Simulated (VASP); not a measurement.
OSZICAR of a VASP run on Mg2Si (antifluorite):

**OSZICAR**
```
       N       E                     dE             d eps       ncg     rms          rms(c)
DAV:   1     0.315028564329E+01    0.31503E+01   -0.24550E+03   256   0.586E+02
DAV:   2    -0.997059700953E+01   -0.13121E+02   -0.12810E+02   352   0.636E+01
DAV:   3    -0.102065338703E+02   -0.23594E+00   -0.23594E+00   336   0.972E+00
DAV:   4    -0.102075188687E+02   -0.98500E-03   -0.98500E-03   408   0.667E-01
DAV:   5    -0.102075194253E+02   -0.55656E-06   -0.55650E-06   336   0.176E-02    0.353E+00
DAV:   6    -0.972876421163E+01    0.47876E+00   -0.11496E+00   264   0.444E+00    0.197E+00
DAV:   7    -0.965318091960E+01    0.75583E-01   -0.38518E-01   344   0.273E+00    0.889E-01
DAV:   8    -0.965004642080E+01    0.31345E-02   -0.10335E-02   272   0.713E-01    0.202E-01
DAV:   9    -0.964997657161E+01    0.69849E-04   -0.35745E-04   352   0.111E-01    0.134E-01
DAV:  10    -0.964999617408E+01   -0.19602E-04   -0.85345E-05   296   0.511E-02    0.701E-02
DAV:  11    -0.964999365143E+01    0.25227E-05   -0.47083E-06   336   0.125E-02    0.207E-02
DAV:  12    -0.964999323176E+01    0.41967E-06   -0.98250E-07   216   0.525E-03
   1 F= -.96499932E+01 E0= -.96498517E+01  d E =-.964999E+01
```

Q: Which electronic solver shows in the log?

A: It is blocked Davidson (ALGO = Normal, or the opening steps of other solvers). The INCAR had ALGO = Normal.

Q: Can the final energy be trusted as converged?

A: Self-consistency was reached. It stopped with EDIFF = 1E-6, NELM = 100, NSW = 60 and EDIFFG = -0.02 after 1 ionic step (PBEsol GGA, plane waves, VASP's PBE PAW potentials (set 64)).

The compound is Mg2Si in the antifluorite structure. It was relaxed first. The start is the result of an earlier pass.
